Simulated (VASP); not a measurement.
Energy against volume of TiB$_{2}$ (AlB2 type). These are RPBE GGA, VASP's PBE PAW potentials (set 64) (plane waves; VASP) values and carry that method's errors. Run with 520 eV cut-off, 12×12×9 Γ-centred mesh, first-order Methfessel-Paxton smearing of 0.10 eV, potentials Ti_sv B.

Shape and ions are relaxed at each volume.

| V (Å³/atom) | E (eV/atom) |
|---|---|
| 8.198 | -7.75076 |
| 8.460 | -7.77060 |
| 8.721 | -7.77685 |
| 8.983 | -7.77136 |

**Question.** Fit these four points and predict the energy of the run at 9.244 Å³/atom.

**Answer.** A cubic in V^(−2/3), the third-order Birch-Murnaghan form, passes through the four points with V0 = 8.72 Å³/atom and B0 = 239 GPa, and gives -7.7557 eV/atom there. The run gave -7.7557 eV/atom, within 0.1 meV/atom of the fit; all five points give B0 = 239 GPa.

The compound is TiB2 in the AlB2 type structure. It was relaxed first.
